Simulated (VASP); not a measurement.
Wanted: the native input for a VASP 6.6.1 run.

* Task: single point
* Functional: PBE
* Dispersion: D3(BJ)
* Potentials or basis: VASP PAW PBE potentials, release 64 (In_d, As, Cl)
* Cutoff: 520 eV
* k mesh: 9 × 9 × 1
* Occupations: gaussian, width 0.02 eV
* Spin: no spin polarisation
* Dipole correction: yes
* Further INCAR settings: ALGO = Fast; EDIFF = 1e-06; NBANDS = 24

The structure of InAsCl2 lies in POSCAR:

```
InAsCl2
1.0
    4.4455400041      0.0000000000      0.0000000000
   -2.2227700020      3.8499505770      0.0000000000
    0.0000000000      0.0000000000     34.8400000000
In As Cl
1 1 2
Direct
    0.3333333333      0.6666666667      0.4709607669
    0.6666666667      0.3333333333      0.4487188155
    0.3333333333      0.6666666667      0.5382297959
    0.6666666667      0.3333333333      0.3856612302
```

The cell was built by a generator and needn't be a form met in nature.

One way to write it, as run:

INCAR

```
SYSTEM = InAsCl2
ALGO = Fast
DIPOL = 0.5 0.5 0.461
EDIFF = 1E-6
ENCUT = 520
GGA = PE
IDIPOL = 3
ISIF = 2
ISMEAR = 0
IVDW = 12
LASPH = .True.
LCHARG = .True.
LDIPOL = .True.
LELF = .True.
LREAL = .False.
LVACPOTAV = .True.
LVHAR = .True.
LWAVE = .False.
NBANDS = 24
NELM = 100
PREC = Accurate
SIGMA = 0.02
```

KPOINTS

```
k-points
0
Gamma
  9 9 1
  0 0 0
```

Potentials or basis: VASP PAW PBE potentials, release 64 (In_d, As, Cl).

The run is started by

```bash
$ cat potpaw_PBE.64/In_d/POTCAR potpaw_PBE.64/As/POTCAR potpaw_PBE.64/Cl/POTCAR > POTCAR
$ mpirun -np 1 vasp_std > vasp.out
```

It gave:

The largest force is 0.029 eV/Å and the band gap on the k mesh is 0.61 eV, direct. The dispersion energy per atom is -0.148 eV and the ionisation potential of the upper face is 7.40 eV.

Caveat: spin-orbit coupling is left out, which moves the levels of the heavy elements.

Wall time 8.6 min on 1 thread of Intel(R) Xeon(R) Platinum 8259CL CPU @ 2.50GHz (Skylake/Cascade Lake) (shared host), peak memory 0.81 GiB.
